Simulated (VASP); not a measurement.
# A VASP study of MnS (Browneite) (PBEsol + U): structure first, properties next, part 3 of 10

Wanted: the relaxed cell of MnS (Browneite) and its properties. The start is a cell from a database of measured crystal structures.

VASP 6.6.1, plane waves and PAW; the level of theory is named at each step.

So far, gap on the k-mesh (eV): step 2 (magnetic order: ferromagnetic) 1.12; step 3 (magnetic order: antiferromagnetic, q = (0, 0, 1/2)) 2.13.

**4. Magnetic order: antiferromagnetic, q = (1/2, 1/2, 0)**

Level of this step: PBEsol, DFT+U (Mn d 4 eV), spin-polarised from an antiferromagnetic start; plane waves and PAW (Mn_pv, S) (VASP).

Next, a pattern with opposite moments, which needs a doubled cell; q is given in the reciprocal vectors of the primitive cell.

File INCAR:

```
SYSTEM = MnS
PREC = Accurate
ENCUT = 400
EDIFF = 1E-06
NELM = 100
ISMEAR = 0
SIGMA = 0.05
LREAL = .FALSE.
ALGO = Normal
GGA = PS
NBANDS = 27
ISPIN = 2
MAGMOM = 4 -4 0 0
LDAU = .TRUE.
LDAUTYPE = 2
LDAUL = 2 -1
LDAUU = 4 0
LDAUJ = 0 0
LDAUPRINT = 1
LASPH = .TRUE.
LMAXMIX = 4
LORBIT = 11
LWAVE = .FALSE.
LCHARG = .FALSE.
KPAR = 4
ISIF = 2
```

File POSCAR:

```
MnS
1.0
    0.0000000000      5.6000000000      5.6000000000
    2.8000000000      2.8000000000      5.6000000000
    2.8000000000      2.8000000000      0.0000000000
Mn S
2 2
Direct
    0.0000000000      0.0000000000      0.0000000000
    0.5000000000      0.0000000000      0.0000000000
    0.0000000000      0.2500000000      0.2500000000
    0.5000000000      0.2500000000      0.2500000000
```

File KPOINTS:

```
Automatic mesh
0
Gamma
7 7 7
0 0 0
```

PAW data sets: Mn_pv and S (PBE family, release 64).

On the command line:

```bash
> mpirun -np 4 vasp_std
```

The log of the run:

```text
[... set-up lines as in an earlier step ...]
 entering main loop
       N       E                     dE             d eps       ncg     rms          rms(c)
DAV:   1     0.318376148748E+03    0.31838E+03   -0.18732E+04  4984   0.119E+03
DAV:   2    -0.167596473397E+01   -0.32005E+03   -0.30947E+03  4400   0.356E+02
DAV:   3    -0.259472939160E+02   -0.24271E+02   -0.24012E+02  5051   0.102E+02
DAV:   4    -0.265843464080E+02   -0.63705E+00   -0.63579E+00  5088   0.168E+01
DAV:   5    -0.265959043416E+02   -0.11558E-01   -0.11556E-01  5196   0.257E+00    0.146E+01
DAV:   6    -0.266415965145E+02   -0.45692E-01   -0.25702E+01  4530   0.490E+01    0.171E+01
DAV:   7    -0.273761139478E+02   -0.73452E+00   -0.33768E+00  4551   0.143E+01    0.938E+00
DAV:   8    -0.273495511721E+02    0.26563E-01   -0.30680E-01  5261   0.529E+00    0.515E+00
DAV:   9    -0.273517227519E+02   -0.21716E-02   -0.67177E-02  4794   0.244E+00    0.507E-01
DAV:  10    -0.273532450380E+02   -0.15223E-02   -0.18488E-02  5313   0.185E+00    0.355E-01
DAV:  11    -0.273536885945E+02   -0.44356E-03   -0.27459E-03  4849   0.299E-01    0.203E-01
DAV:  12    -0.273538737119E+02   -0.18512E-03   -0.27084E-04  4718   0.103E-01    0.904E-02
DAV:  13    -0.273539061969E+02   -0.32485E-04   -0.48814E-05  4866   0.582E-02    0.446E-02
DAV:  14    -0.273539128217E+02   -0.66248E-05   -0.64861E-06  4984   0.211E-02    0.180E-02
DAV:  15    -0.273539132750E+02   -0.45334E-06   -0.19214E-05  5188   0.245E-02    0.895E-03
DAV:  16    -0.273539142129E+02   -0.93784E-06   -0.19153E-06  3561   0.989E-03
   1 F= -.27353914E+02 E0= -.27353914E+02  d E =-.340658E-28  mag=    -0.0000
```

Elapsed: 2.4 min, on 4 MPI ranks of AMD EPYC 7R43, shared host; peak memory 1.3 GiB; 8.8 min of CPU time.

Parts of OUTCAR (step 4):

```text
  LATTYP: Found a simple tetragonal cell.
 ALAT       =     3.9597979746
 C/A-ratio  =     1.4142135624

 Subroutine GETGRP returns: Found  8 space group operations
 (whereof  8 operations were pure point group operations)

The static configuration has the point symmetry D_2d.

 Found     40 irreducible k-points:

   k-points           NKPTS =     40   k-points in BZ     NKDIM =     40   number of bands    NBANDS=     27

   dimension x,y,z NGX =    54 NGY =   48 NGZ =   28
   dimension x,y,z NGXF=   108 NGYF=   96 NGZF=   56

   ENCUT  =  400.0 eV  29.40 Ry    5.42 a.u.  12.91 11.18  6.46*2*pi/ulx,y,z

   NELECT =      38.0000    total number of electrons

atom =   1  type =  1  l = 2

 onsite density matrix

spin component  1

  0.9304 -0.0000  0.0000  0.0000  0.0000
 -0.0000  0.9338  0.0000 -0.0000 -0.0000
  0.0000  0.0000  0.9311 -0.0000 -0.0000
  0.0000 -0.0000 -0.0000  0.9338 -0.0000
  0.0000 -0.0000 -0.0000 -0.0000  0.9300

spin component  2

  0.0725 -0.0000  0.0000  0.0000 -0.0000
 -0.0000  0.0676  0.0000 -0.0000 -0.0000
  0.0000  0.0000  0.0203 -0.0000  0.0000
  0.0000 -0.0000 -0.0000  0.0676 -0.0000
 -0.0000 -0.0000  0.0000 -0.0000  0.0231

 occupancies and eigenvectors

  o =  0.0203  v =  0.0000  0.0000  0.0000  0.0000  0.0000  0.0000  0.0000 -1.0000 -0.0000  0.0000      0.0000  0.0000  0.0000  0.0000  0.0000  0.0000  0.0000  0.0000  0.0000  0.0000
  o =  0.0231  v =  0.0000  0.0000  0.0000  0.0000  0.0000 -0.0000 -0.0000 -0.0000 -0.0000 -1.0000      0.0000  0.0000  0.0000  0.0000  0.0000  0.0000  0.0000  0.0000  0.0000  0.0000
  o =  0.0676  v =  0.0000  0.0000  0.0000  0.0000  0.0000 -0.0000 -0.9383 -0.0000 -0.3460  0.0000      0.0000  0.0000  0.0000  0.0000  0.0000  0.0000  0.0000  0.0000  0.0000  0.0000
  o =  0.0676  v =  0.0000  0.0000  0.0000  0.0000  0.0000 -0.0000 -0.3460 -0.0000  0.9383 -0.0000      0.0000  0.0000  0.0000  0.0000  0.0000  0.0000  0.0000  0.0000  0.0000  0.0000
  o =  0.0725  v =  0.0000  0.0000  0.0000  0.0000  0.0000 -1.0000  0.0000 -0.0000 -0.0000  0.0000      0.0000  0.0000  0.0000  0.0000  0.0000  0.0000  0.0000  0.0000  0.0000  0.0000
  o =  0.9300  v =  0.0000 -0.0000 -0.0000 -0.0000 -1.0000  0.0000  0.0000  0.0000  0.0000  0.0000      0.0000  0.0000  0.0000  0.0000  0.0000  0.0000  0.0000  0.0000  0.0000  0.0000
  o =  0.9304  v =  1.0000  0.0000  0.0000  0.0000  0.0000  0.0000  0.0000  0.0000  0.0000  0.0000      0.0000  0.0000  0.0000  0.0000  0.0000  0.0000  0.0000  0.0000  0.0000  0.0000
  o =  0.9311  v =  0.0000 -0.0000  1.0000 -0.0000 -0.0000  0.0000  0.0000  0.0000  0.0000  0.0000      0.0000  0.0000  0.0000  0.0000  0.0000  0.0000  0.0000  0.0000  0.0000  0.0000
  o =  0.9338  v =  0.0000 -0.9087 -0.0000  0.4175  0.0000  0.0000  0.0000  0.0000  0.0000  0.0000      0.0000  0.0000  0.0000  0.0000  0.0000  0.0000  0.0000  0.0000  0.0000  0.0000
  o =  0.9338  v =  0.0000  0.4175  0.0000  0.9087 -0.0000  0.0000  0.0000  0.0000  0.0000  0.0000      0.0000  0.0000  0.0000  0.0000  0.0000  0.0000  0.0000  0.0000  0.0000  0.0000

atom =   2  type =  1  l = 2

 onsite density matrix

spin component  1

  0.0725 -0.0000  0.0000  0.0000 -0.0000
 -0.0000  0.0676  0.0000 -0.0000 -0.0000
  0.0000  0.0000  0.0203 -0.0000 -0.0000
  0.0000 -0.0000 -0.0000  0.0676 -0.0000
 -0.0000 -0.0000 -0.0000 -0.0000  0.0231

spin component  2

 occupancies and eigenvectors

  o =  0.0203  v =  0.0000  0.0000 -1.0000 -0.0000 -0.0000  0.0000  0.0000  0.0000  0.0000  0.0000      0.0000  0.0000  0.0000  0.0000  0.0000  0.0000  0.0000  0.0000  0.0000  0.0000
  o =  0.0231  v = -0.0000 -0.0000  0.0000 -0.0000 -1.0000  0.0000  0.0000  0.0000  0.0000  0.0000      0.0000  0.0000  0.0000  0.0000  0.0000  0.0000  0.0000  0.0000  0.0000  0.0000
  o =  0.0676  v = -0.0000 -0.6801 -0.0000 -0.7331 -0.0000  0.0000  0.0000  0.0000  0.0000  0.0000      0.0000  0.0000  0.0000  0.0000  0.0000  0.0000  0.0000  0.0000  0.0000  0.0000
  o =  0.0676  v =  0.0000  0.7331  0.0000 -0.6801  0.0000  0.0000  0.0000  0.0000  0.0000  0.0000      0.0000  0.0000  0.0000  0.0000  0.0000  0.0000  0.0000  0.0000  0.0000  0.0000
  o =  0.0725  v = -1.0000  0.0000 -0.0000 -0.0000  0.0000  0.0000  0.0000  0.0000  0.0000  0.0000      0.0000  0.0000  0.0000  0.0000  0.0000  0.0000  0.0000  0.0000  0.0000  0.0000
  o =  0.9300  v =  0.0000  0.0000  0.0000  0.0000  0.0000  0.0000 -0.0000 -0.0000 -0.0000 -1.0000      0.0000  0.0000  0.0000  0.0000  0.0000  0.0000  0.0000  0.0000  0.0000  0.0000
  o =  0.9304  v =  0.0000  0.0000  0.0000  0.0000  0.0000  1.0000  0.0000  0.0000  0.0000  0.0000      0.0000  0.0000  0.0000  0.0000  0.0000  0.0000  0.0000  0.0000  0.0000  0.0000
  o =  0.9311  v =  0.0000  0.0000  0.0000  0.0000  0.0000  0.0000  0.0000  1.0000 -0.0000 -0.0000      0.0000  0.0000  0.0000  0.0000  0.0000  0.0000  0.0000  0.0000  0.0000  0.0000
  o =  0.9338  v =  0.0000  0.0000  0.0000  0.0000  0.0000  0.0000 -0.8802  0.0000  0.4745  0.0000      0.0000  0.0000  0.0000  0.0000  0.0000  0.0000  0.0000  0.0000  0.0000  0.0000
  o =  0.9338  v =  0.0000  0.0000  0.0000  0.0000  0.0000  0.0000  0.4745  0.0000  0.8802 -0.0000      0.0000  0.0000  0.0000  0.0000  0.0000  0.0000  0.0000  0.0000  0.0000  0.0000

 E-fermi :   3.4204

 spin component 1
 k-point     1 :       0.0000    0.0000    0.0000
  band No.  band energies     occupation
    ...
     15       1.1609      1.00000
     16       1.1609      1.00000
     17       2.6623      1.00000
     18       3.0430      1.00000
     19       3.0430      1.00000
     20       5.6826      0.00000
     21       6.2757      0.00000
     22       6.5194      0.00000
     23       7.1222      0.00000
     24       8.1471      0.00000
    ...

 k-point     2 :       0.1429    0.0000    0.0000
  band No.  band energies     occupation
    ...
     15       0.8675      1.00000
     16       1.2879      1.00000
     17       2.4085      1.00000
     18       2.6822      1.00000
     19       3.0115      1.00000
     20       6.1065      0.00000
     21       6.5839      0.00000
     22       6.6571      0.00000
     23       7.1063      0.00000
     24       8.0317      0.00000
    ...

 k-point     3 :       0.2857    0.0000    0.0000
  band No.  band energies     occupation
    ...
     15       0.5287      1.00000
     16       1.5724      1.00000
     17       1.6854      1.00000
     18       2.3524      1.00000
     19       2.9178      1.00000
     20       6.4128      0.00000
     21       6.7711      0.00000
     22       7.1231      0.00000
     23       7.6324      0.00000
     24       7.6812      0.00000
    ...

 k-point     4 :       0.4286    0.0000    0.0000
  band No.  band energies     occupation
    ...
     15       0.3133      1.00000
     16       1.3336      1.00000
     17       1.8258      1.00000
     18       1.9579      1.00000
     19       2.8018      1.00000
     20       6.6294      0.00000
     21       6.9106      0.00000
     22       7.2057      0.00000
     23       7.2415      0.00000
     24       7.6488      0.00000
    ...

  Total        0.0367155      0.0367155     -0.1916791      0.0000000      0.0000000      0.0000000
  in kB        0.6699253      0.6699253     -3.4974483      0.0000000      0.0000000      0.0000000
  external PRESSURE =      -0.7191992 kB  Pullay stress =       0.0000000 kB

  energy-cutoff  :      400.00
  volume of cell :       87.81
      direct lattice vectors                 reciprocal lattice vectors
     0.000000000  5.600000000  5.600000000    -0.178571429  0.178571429  0.000000000
     2.800000000  2.800000000  5.600000000     0.178571429 -0.178571429  0.178571429
     2.800000000  2.800000000  0.000000000     0.178571429  0.178571429 -0.178571429

 POSITION                                       TOTAL-FORCE (eV/Angst)
 -----------------------------------------------------------------------------------
      0.00000      0.00000      0.00000        -0.000000     -0.000000     -0.000000
      0.00000      2.80000      2.80000        -0.000000     -0.000000      0.000000
      1.40000      1.40000      1.40000         0.000000      0.000000     -0.000000
      1.40000      4.20000      4.20000         0.000000     -0.000000     -0.000000
 -----------------------------------------------------------------------------------
    total drift:                                0.000002     -0.000015      0.000008

  FREE ENERGIE OF THE ION-ELECTRON SYSTEM (eV)
  ---------------------------------------------------
  free  energy   TOTEN  =       -27.3539142129 eV

  energy  without entropy=      -27.3539142129  energy(sigma->0) =      -27.35391421

 total charge
# of ion       s       p       d       tot
------------------------------------------
    1        0.266   6.217   4.891  11.374
    2        0.266   6.217   4.891  11.374
    3        1.306   2.454   0.000   3.760
    4        1.306   2.454   0.000   3.760
--------------------------------------------------
tot          3.145  17.342   9.782  30.269

 magnetization (x)
# of ion       s       p       d       tot
------------------------------------------
    1        0.032   0.046   4.398   4.476
    2       -0.032  -0.046  -4.398  -4.476
    3        0.000   0.000   0.000   0.000
    4        0.000   0.000   0.000   0.000
--------------------------------------------------
tot         -0.000   0.000   0.000  -0.000

[... 6 further parts left out ...]
```

This step gave:

```
SCF cycles                     : 16
irreducible k-points           : 40
symmetry operations            : 8
free energy (TOTEN)            : -27.35 eV
Fermi energy                   : 3.420 eV
pressure                       : -0.07192 GPa
gap on the k-mesh              : 2.640 eV
least direct gap on the k-mesh : 2.640 eV
```

The energy lies -53.0 meV an atom from the first pattern. The run ends antiferromagnetic with a largest moment of 4.48 μB, and the mesh shows a gap of 2.64 eV.

**5. The orders side by side**

This step: collinear orders at PBEsol, DFT+U (Mn d 4 eV); plane waves and PAW (VASP 6.6.1).

This step runs nothing: it gathers the runs above.

Patterns, by row:

```tsv
start	atoms	energy less that of the first (meV/atom)	largest site moment (μB)	end state
ferromagnetic	2	0	4.57	ferromagnetic
antiferromagnetic, q = (0, 0, 1/2)	4	-40.8	4.5	antiferromagnetic
antiferromagnetic, q = (1/2, 1/2, 0)	4	-53	4.48	antiferromagnetic
```

The session goes on in the lowest magnetic state found: antiferromagnetic, q = (1/2, 1/2, 0). The next one lies 12.2 meV an atom higher.

**6. First try**

This step: PBEsol, DFT+U (Mn d 4 eV), spin-polarised from an antiferromagnetic start; plane waves and PAW (Mn_pv, S) (VASP 6.6.1).

This run is made with a changed input; what comes of it follows.

Changes to INCAR since step 4:

```diff
@@ -4,5 +4,5 @@
 EDIFF = 1E-06
-NELM = 100
-ISMEAR = 0
-SIGMA = 0.05
+NELM = 80
+ISMEAR = -1
+SIGMA = 2
 LREAL = .FALSE.
@@ -12,3 +12,3 @@
 ISPIN = 2
-MAGMOM = 4 -4 0 0
+MAGMOM = 4.48 -4.48 0 0
 LDAU = .TRUE.
@@ -25,2 +25,5 @@
 KPAR = 4
-ISIF = 2
+IBRION = 2
+NSW = 30
+ISIF = 3
+EDIFFG = -0.01
```

POSCAR is that of step 4.

File KPOINTS:

```
Automatic mesh
0
Gamma
8 8 8
0 0 0
```

On the command line:

```bash
> mpirun -np 4 vasp_std
```

The log of the run:

```text
[... set-up lines as in an earlier step ...]
 entering main loop
       N       E                     dE             d eps       ncg     rms          rms(c)
DAV:   1     0.304186615648E+03    0.30419E+03   -0.18635E+04  9372   0.120E+03
DAV:   2    -0.169788457811E+02   -0.32117E+03   -0.31031E+03  8350   0.356E+02
DAV:   3    -0.419915115850E+02   -0.25013E+02   -0.24263E+02  9550   0.101E+02
DAV:   4    -0.428619142573E+02   -0.87040E+00   -0.85480E+00  9519   0.175E+01
[...]
DAV:  16    -0.428387606397E+02   -0.14506E-03   -0.10263E-02  9173   0.804E-01    0.623E-02
DAV:  17    -0.428389464339E+02   -0.18579E-03   -0.16800E-03  9498   0.250E-01    0.613E-02
DAV:  18    -0.428390308228E+02   -0.84389E-04   -0.92379E-04 11259   0.141E-01    0.453E-02
 hard stop encountered!  aborting job ...
 -----------------------------------------------------------------------------
|                                                                             |
|           W    W    AA    RRRRR   N    N  II  N    N   GGGG   !!!           |
|           W    W   A  A   R    R  NN   N  II  NN   N  G    G  !!!           |
|           W    W  A    A  R    R  N N  N  II  N N  N  G       !!!           |
|           W WW W  AAAAAA  RRRRR   N  N N  II  N  N N  G  GGG   !            |
|           WW  WW  A    A  R   R   N   NN  II  N   NN  G    G                |
|           W    W  A    A  R    R  N    N  II  N    N   GGGG   !!!           |
|                                                                             |
|     The electronic self-consistency was not achieved in the given           |
|     number of steps (NELM). The forces and other quantities evaluated       |
|     might not be reliable so examine the results carefully. If you find     |
|     spurious results, we suggest increasing NELM, if you were close to      |
|     convergence or switching to a different ALGO or adjusting the           |
|     density mixing parameters otherwise.                                    |
|                                                                             |
 -----------------------------------------------------------------------------

 soft stop encountered!  aborting job ...
 -----------------------------------------------------------------------------
|                                                                             |
|           W    W    AA    RRRRR   N    N  II  N    N   GGGG   !!!           |
|           W    W   A  A   R    R  NN   N  II  NN   N  G    G  !!!           |
|           W    W  A    A  R    R  N N  N  II  N N  N  G       !!!           |
|           W WW W  AAAAAA  RRRRR   N  N N  II  N  N N  G  GGG   !            |
|           WW  WW  A    A  R   R   N   NN  II  N   NN  G    G                |
|           W    W  A    A  R    R  N    N  II  N    N   GGGG   !!!           |
|                                                                             |
|     Your highest band is occupied at some k-points! Unless you are          |
|     performing a calculation for an insulator or semiconductor, without     |
|     unoccupied bands, you have included TOO FEW BANDS!! Please increase     |
|     the parameter NBANDS in file INCAR to ensure that the highest band      |
|     is unoccupied at all k-points. It is always recommended to include      |
|     a few unoccupied bands to accelerate the convergence of                 |
|     molecular-dynamics runs (even for insulators or semiconductors),        |
|     since the presence of unoccupied bands improves wavefunction            |
|     prediction and helps to suppress 'band-crossings'.                      |
|                                                                             |
 -----------------------------------------------------------------------------

   1 F= -.42839031E+02 E0= -.23553084E+02  d E =-.385719E+02  mag=    -0.0000
 deleting file STOPCAR
```

It took 4.2 min on 4 MPI ranks; peak memory 1.5 GiB.

The run was stopped at its time limit, by a STOPCAR file.

The fault in the input: smearing far too wide (ISMEAR = -1 and SIGMA = 2.0). Lower SIGMA until the entropy term is about 1 meV an atom.

[end of part 3 of 10]

[Lines on the potential files, build, host, timing and source positions are cut from VASP's logs without a mark.]

[Logs are printed without paths, hosts, clocks, repeated set-up lines and the standing remarks that a program may print on its own settings, such as how far it seeks lower states.]

[Hosts, paths, dates, database ids (printed as entryN), source tags and the programs' standing remarks are cut or masked in the printed files.]

[A measured line is paired with the nearest computed mode of its activity, which favours agreement.]

[In band tables of VASP the shares of atoms and orbitals are scaled to a sum of 1 inside the atoms' spheres.]
